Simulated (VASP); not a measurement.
Method: PBE GGA, VASP's PBE PAW potentials (set 64) (plane waves; VASP).

The input files of a VASP run:

**POSCAR**
```
Rh
1
    0.0000000000     1.8850970000     1.8850970000
    1.8850970000     0.0000000000     1.8850970000
    1.8850970000     1.8850970000     0.0000000000
Rh
1
Direct
  0.0000000000   0.0000000000   0.0000000000
```

**KPOINTS**
```
Automatic
0
G
  7 7 7
0.5 0.5 0.5
```

INCAR:
```
SYSTEM = Rh
PREC = Accurate
ENCUT = 300
EDIFF = 1E-8
NELM = 100
ALGO = Normal
LREAL = .FALSE.
LASPH = .TRUE.
ISMEAR = 0
SIGMA = 0.1
GGA = PE
LMAXMIX = 4
LWAVE = .FALSE.
LCHARG = .FALSE.
ISIF = 2
LEPSILON = .FALSE.
IBRION = 8
NSW = 1
```

POTCAR, in this order: Rh_pv (PBE.64 set). Program: vasp_std.

At this cut-off the stress carries a Pulay error, which pulls relaxed volumes low. Gaps are read on the run's mesh, which can miss a band edge.

Question: Estimate the energy per atom (σ→0), pressure, band gap (on the k-mesh).

Answer: 
```
Quantity                                                     Value
------------------------  ----------------------------------------
energy per atom (σ→0)                               -7.243 eV/atom
band gap (on the k-mesh)  none (metal, semimetal or under 0.01 eV)
pressure                                                 13.23 GPa
```

### OSZICAR
```
...
RMM:   8    -0.467845012368E+00   -0.10953E-04   -0.55554E-07  3896   0.160E-03    0.978E-05
RMM:   9    -0.467847275203E+00   -0.22628E-05   -0.34869E-07  3870   0.631E-04    0.364E-05
RMM:  10    -0.467847169787E+00    0.10542E-06   -0.16986E-07  4009   0.267E-04    0.849E-06
RMM:  11    -0.467847016326E+00    0.15346E-06   -0.11790E-07  4064   0.138E-04    0.277E-06
RMM:  12    -0.467847055430E+00   -0.39104E-07   -0.53713E-08  3861   0.805E-05    0.932E-07
RMM:  13    -0.467847093314E+00   -0.37884E-07   -0.42762E-08  3292   0.579E-05    0.650E-07
RMM:  14    -0.467847088838E+00    0.44753E-08   -0.28686E-08  2205   0.459E-05    0.421E-07
 Linear response finished
```

The structure comes from a computed database's Rh entry; how it stands against other phases isn't given here. The cell was not relaxed at this level. The k-mesh is coarse (spacing up to 0.41 per Å, 2π included), so the numbers may not be converged in it. The run is one of a series of settings (EDIFF = 1E-8, IBRION = 8, LEPSILON = .FALSE., NSW = 1, KPOINTS 7×7×7 Γ-centred mesh shifted by (0.5, 0.5, 0.5) against the base run), some of them coarse on purpose.
